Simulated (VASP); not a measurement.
These are r2SCAN meta-GGA, VASP's PBE PAW potentials (set 64) (plane waves; VASP 6.6.1) values and carry that method's errors.

The input files of a VASP run:

**POSCAR**
```
PrAg2
4.768960
  0.9999999098   0.0000000000   0.0000000000
 -0.4999999549   0.8660252699   0.0000000000
  0.0000000000   0.0000000000   0.7654297023
Pr Ag
1 2
Cart
  0.0000000000   0.0000000000   0.0000000000
 -0.0000005000   0.5773504686   0.3827148512
  0.5000004549   0.2886748013   0.3827148512
```

INCAR:
```
# general
SYSTEM  = PrAg2
PREC    = Accurate
ENCUT   = 400
LREAL   = F
LASPH   = T

# electronic loop
EDIFF   = 1E-7
NELM    = 100
ALGO    = Normal
LMAXMIX = 6
LMIXTAU = T

# smearing
ISMEAR  = -5

# functional
METAGGA = R2SCAN

# ions
ISIF    = 2

# output
LWAVE   = F
LCHARG  = F
LORBIT  = 11
NEDOS   = 601
```

**KPOINTS_OPT**
```
k-points along high-symmetry lines
6
Line-mode
Reciprocal
  0.000000   0.000000   0.000000 ! GAMMA
  0.500000   0.000000   0.000000 ! M

  0.500000   0.000000   0.000000 ! M
  0.333333   0.333333   0.000000 ! K

  0.333333   0.333333   0.000000 ! K
  0.000000   0.000000   0.000000 ! GAMMA

  0.000000   0.000000   0.000000 ! GAMMA
  0.000000   0.000000   0.500000 ! A

  0.000000   0.000000   0.500000 ! A
  0.500000   0.000000   0.500000 ! L

  0.500000   0.000000   0.500000 ! L
  0.333333   0.333333   0.500000 ! H

  0.333333   0.333333   0.500000 ! H
  0.000000   0.000000   0.500000 ! A

  0.500000   0.000000   0.500000 ! L
  0.500000   0.000000   0.000000 ! M

  0.333333   0.333333   0.500000 ! H
  0.333333   0.333333   0.000000 ! K
```

KPOINTS:
```
K-points
0
G
 8 8 9
0 0 0
```

POTCAR, in this order: Pr_3 Ag (PBE.64 set). Program: vasp_std.

What VASP printed:

File OSZICAR:
```
       N       E                     dE             d eps       ncg     rms          rms(c)
DAV:   1     0.123969733616E+03    0.12397E+03   -0.14465E+04  2000   0.130E+03
DAV:   2    -0.771399983821E+02   -0.20111E+03   -0.19372E+03  2164   0.319E+02
DAV:   3    -0.844078567794E+02   -0.72679E+01   -0.71240E+01  2948   0.551E+01
DAV:   4    -0.845997308480E+02   -0.19187E+00   -0.19157E+00  2536   0.800E+00
DAV:   5    -0.846050745937E+02   -0.53437E-02   -0.53414E-02  2800   0.114E+00    0.954E+00
DAV:   6    -0.734541520823E+02    0.11151E+02   -0.20648E+01  2148   0.437E+01    0.800E+00
DAV:   7    -0.729376306960E+02    0.51652E+00   -0.20331E+00  2340   0.124E+01    0.354E+00
DAV:   8    -0.728410373606E+02    0.96593E-01   -0.58264E-01  2188   0.613E+00    0.127E+00
DAV:   9    -0.727697090790E+02    0.71328E-01   -0.42514E-01  2176   0.479E+00    0.447E-01
DAV:  10    -0.729167349998E+02   -0.14703E+00   -0.18400E-01  2120   0.293E+00    0.235E-01
DAV:  11    -0.729115286821E+02    0.52063E-02   -0.11589E-02  2492   0.789E-01    0.175E-01
DAV:  12    -0.729174852513E+02   -0.59566E-02   -0.28605E-03  2216   0.408E-01    0.998E-02
DAV:  13    -0.729170908520E+02    0.39440E-03   -0.74146E-04  2192   0.218E-01    0.542E-02
DAV:  14    -0.729180642279E+02   -0.97338E-03   -0.37111E-04  2104   0.154E-01    0.248E-02
DAV:  15    -0.729181176833E+02   -0.53455E-04   -0.49837E-05  2244   0.650E-02    0.154E-02
DAV:  16    -0.729182475047E+02   -0.12982E-03   -0.97697E-05  2112   0.875E-02    0.568E-03
DAV:  17    -0.729182503257E+02   -0.28210E-05   -0.95652E-06  2128   0.325E-02    0.408E-03
DAV:  18    -0.729182499903E+02    0.33538E-06   -0.89076E-07  2452   0.672E-03    0.953E-04
DAV:  19    -0.729182465988E+02    0.33915E-05   -0.20801E-07  1732   0.352E-03    0.372E-04
DAV:  20    -0.729182485105E+02   -0.19117E-05   -0.69569E-08  1096   0.260E-03    0.147E-04
DAV:  21    -0.729182476833E+02    0.82717E-06   -0.17725E-08  1088   0.143E-03    0.896E-05
DAV:  22    -0.729182479112E+02   -0.22791E-06   -0.34276E-09  1068   0.571E-04    0.390E-05
DAV:  23    -0.729182479470E+02   -0.35798E-07   -0.63264E-10  1056   0.154E-04
   1 F= -.72918248E+02 E0= -.72918248E+02  d E =0.000000E+00
       N       E                     dE             ncg
       N       E                     dE             ncg
```

### OUTCAR
```
------------------------ aborting loop because EDIFF is reached ----------------------------------------
  FORCE on cell =-STRESS in cart. coord.  units (eV):
  Direction    XX          YY          ZZ          XY          YZ          ZX
  --------------------------------------------------------------------------------------
  Total       -0.1218598     -0.1218598     -0.0047728      0.0000000      0.0000000      0.0000000
  in kB       -2.7155893     -2.7155890     -0.1063600      0.0000000      0.0000000      0.0000000
  external PRESSURE =      -1.8458461 kB  Pullay stress =       0.0000000 kB
  volume of cell :       71.90
      direct lattice vectors                 reciprocal lattice vectors
     4.768959570  0.000000000  0.000000000     0.209689343  0.121064207  0.000000000
    -2.384479785  4.130039871  0.000000000     0.000000000  0.242128413  0.000000000
     0.000000000  0.000000000  3.650303633     0.000000000  0.000000000  0.273949814
 POSITION                                       TOTAL-FORCE (eV/Angst)
 -----------------------------------------------------------------------------------
      0.00000      0.00000      0.00000        -0.000000      0.000000      0.000000
     -0.00000      2.75336      1.82515        -0.000000     -0.000000      0.000000
      2.38448      1.37668      1.82515         0.000000      0.000000     -0.000000
 -----------------------------------------------------------------------------------
    total drift:                                0.000000     -0.000000      0.000000
  FREE ENERGIE OF THE ION-ELECTRON SYSTEM (eV)
  ---------------------------------------------------
  free  energy   TOTEN  =       -72.9182479470 eV

  energy  without entropy=      -72.9182479470  energy(sigma->0) =      -72.91824795

 total charge

# of ion       s       p       d       tot
------------------------------------------
    1        2.089   5.765   0.768   8.622
    2        0.569   0.296   9.101   9.966
    3        0.569   0.296   9.101   9.966
--------------------------------------------------
tot          3.228   6.356  18.970  28.554
```
(Selected blocks of OUTCAR.)

**OUTCAR**
```
 val. band max:        6.0090622371   @ k =   0.0000   0.0000   0.1111

 cond. band min:       5.7893518324   @ k =   0.1250   0.1250   0.3333


 Fermi energy:         5.9255940915

 k-point     1 :       0.0000    0.0000    0.0000
  band No.  band energies     occupation
      1     -32.1026      2.00000
      2     -13.6045      2.00000
      3     -13.6045      2.00000
      4     -13.3152      2.00000
      5      -0.6202      2.00000
      6       0.1711      2.00000
      7       0.6929      2.00000
      8       0.6929      2.00000
      9       0.7211      2.00000
     10       0.7211      2.00000
     11       0.9309      2.00000
     12       0.9309      2.00000
     13       1.1975      2.00000
     14       1.4653      2.00000
     15       1.4654      2.00000
     16       5.7855      1.98537
     17       5.7855      2.02652
     18       6.1355      0.00000
     19       9.7033      0.00000
     20       9.7033      0.00000

 k-point     2 :       0.1250    0.0000    0.0000
  band No.  band energies     occupation
      1     -32.1020      2.00000
      2     -13.6184      2.00000
      3     -13.6067      2.00000
      4     -13.3152      2.00000
      5      -0.4457      2.00000
      6       0.2402      2.00000
      7       0.4782      2.00000
      8       0.5065      2.00000
      9       0.6817      2.00000
     10       0.7167      2.00000
     11       1.0672      2.00000
     12       1.1613      2.00000
     13       1.1798      2.00000
     14       1.4821      2.00000
     15       1.5039      2.00000
     16       5.4736      2.00968
     17       5.9073      0.56648
     18       6.1602      0.00000
     19       9.2865      0.00000
     20       9.7199      0.00000

 k-point     3 :       0.2500    0.0000    0.0000
  band No.  band energies     occupation
      1     -32.1006      2.00000
      2     -13.6515      2.00000
      3     -13.6121      2.00000
      4     -13.3151      2.00000
      5      -0.0455      2.00000
...
```

The 4f electrons are frozen in the core of the lanthanide potential, so 4f levels, which can set the real gap, and their magnetism are missing. For a metal the tetrahedron method with Blöchl corrections gives inexact stress and forces.

The structure comes from a measured PrAg2 entry (P6/mmm) of the Crystallography Open Database, whose conditions weren't checked. It was relaxed first, which changed the volume by -47 %: the c axis collapsed from 6.867 to 3.650 Å. The cell run here is therefore a hypothetical AlB2-type PrAg2, not the measured structure, and its values don't describe the real compound. The electron count is odd and the run is not spin-polarised, which forces a metal.
